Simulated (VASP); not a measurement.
All values below come from r2SCAN meta-GGA, VASP's PBE PAW potentials (set 64) (plane waves; VASP).

Input for VASP

**KPOINTS**
```
Automatic mesh
0
Gamma
11 11 11
0 0 0
```

### INCAR
```
SYSTEM = Sb
PREC = Accurate; ENCUT = 500; LREAL = F
LASPH = T
EDIFF = 1E-6; NELM = 100; ALGO = Normal
LMAXMIX = 4; LMIXTAU = T
ISMEAR = 1; SIGMA = 0.1
METAGGA = R2SCAN
IBRION = 2; NSW = 40; ISIF = 3
EDIFFG = -0.02; PSTRESS = 450
LWAVE = F; LCHARG = F
```

**POSCAR**
```
Sb
1
    3.3813683089    -1.9499360430    -0.0660501585
    3.3813683089     1.9499360430    -0.0660501585
    2.3195075484     0.0000000000     3.1400829582
Sb
2
Direct
  0.2500567203   0.2500567203   0.2500567233
  0.7499432797   0.7499432797   0.7499432767
```

POTCAR, in this order: Sb (PBE.64 set). Program: vasp_std.

The run wrote:

OSZICAR:
```
       N       E                     dE             d eps       ncg     rms          rms(c)
DAV:   1     0.199865534969E+01    0.19987E+01   -0.39738E+03  2628   0.920E+02
DAV:   2    -0.486073097364E+02   -0.50606E+02   -0.49319E+02  3504   0.145E+02
DAV:   3    -0.503784111312E+02   -0.17711E+01   -0.17539E+01  3358   0.316E+01
DAV:   4    -0.503911903816E+02   -0.12779E-01   -0.12732E-01  3375   0.300E+00
DAV:   5    -0.503912658397E+02   -0.75458E-04   -0.75375E-04  3320   0.224E-01    0.447E+00
DAV:   6    -0.494665012075E+02    0.92476E+00   -0.26474E-01  2719   0.442E+00    0.339E+00
DAV:   7    -0.507574270552E+02   -0.12909E+01   -0.35037E-01  2662   0.513E+00    0.161E+00
DAV:   8    -0.495376399764E+02    0.12198E+01   -0.21804E-01  2645   0.497E+00    0.276E-01
DAV:   9    -0.494691427943E+02    0.68497E-01   -0.60776E-02  2661   0.263E+00    0.126E+00
DAV:  10    -0.495359660400E+02   -0.66823E-01   -0.11264E-02  2672   0.126E+00    0.251E-01
DAV:  11    -0.495632558855E+02   -0.27290E-01   -0.12051E-02  2678   0.125E+00    0.235E-01
DAV:  12    -0.495629111451E+02    0.34474E-03   -0.11445E-04  3326   0.133E-01    0.199E-01
DAV:  13    -0.495631323723E+02   -0.22123E-03   -0.31821E-04  2748   0.162E-01    0.327E-02
DAV:  14    -0.495633573186E+02   -0.22495E-03   -0.25416E-05  2794   0.555E-02    0.414E-02
DAV:  15    -0.495634447215E+02   -0.87403E-04   -0.20742E-05  2728   0.463E-02    0.252E-02
DAV:  16    -0.495634465621E+02   -0.18406E-05   -0.40852E-06  2695   0.233E-02    0.383E-03
DAV:  17    -0.495634483090E+02   -0.17469E-05   -0.10180E-06  1536   0.107E-02    0.901E-04
DAV:  18    -0.495634484750E+02   -0.16598E-06   -0.76906E-08  1391   0.284E-03
   1 F= -.37765471E+02 E0= -.37765156E+02  d E =-.377655E+02
```

### OUTCAR
```
------------------------ aborting loop because EDIFF is reached ----------------------------------------
  FORCE on cell =-STRESS in cart. coord.  units (eV):
  Direction    XX          YY          ZZ          XY          YZ          ZX
  --------------------------------------------------------------------------------------
  Total       11.8245035     11.7884971     11.7925050      0.0000000      0.0000000      0.0118643
  in kB      451.0117755    449.6384122    449.7912858      0.0000000      0.0000000      0.4525292
  external PRESSURE =       0.1471578 kB  Pullay stress =     450.0000000 kB
  volume of cell :       42.01
      direct lattice vectors                 reciprocal lattice vectors
     3.381368309 -1.949936043 -0.066050158     0.145765878 -0.256418667 -0.107673924
     3.381368309  1.949936043 -0.066050158     0.145765878  0.256418667 -0.107673924
     2.319507548  0.000000000  3.140082958     0.006132232  0.000000000  0.313933184
 POSITION                                       TOTAL-FORCE (eV/Angst)
 -----------------------------------------------------------------------------------
      2.27108      0.00000      0.75217        -0.006307      0.000000     -0.002089
      6.81117      0.00000      2.25582         0.006307      0.000000      0.002089
 -----------------------------------------------------------------------------------
    total drift:                               -0.000000      0.000000     -0.000000
  FREE ENERGIE OF THE ION-ELECTRON SYSTEM (eV)
  ---------------------------------------------------
  free  energy   TOTEN  =       -49.5634484750 eV

  energy  without entropy=      -49.5625008684  energy(sigma->0) =      -49.56313261
  enthalpy is  TOTEN    =       -37.7654714130 eV   P V=       11.7979770619

 reached required accuracy - stopping structural energy minimisation
```
(Selected blocks of OUTCAR.)

The crystal is Sb, started from the A7 structure and relaxed under an external pressure of 45 GPa. There the A7 distortion has all but vanished: the internal coordinate is 0.250 and each atom has six equal neighbours at 2.76 Å, so the cell is practically simple cubic. It is a hypothetical phase at this pressure, where real antimony is body-centred cubic.
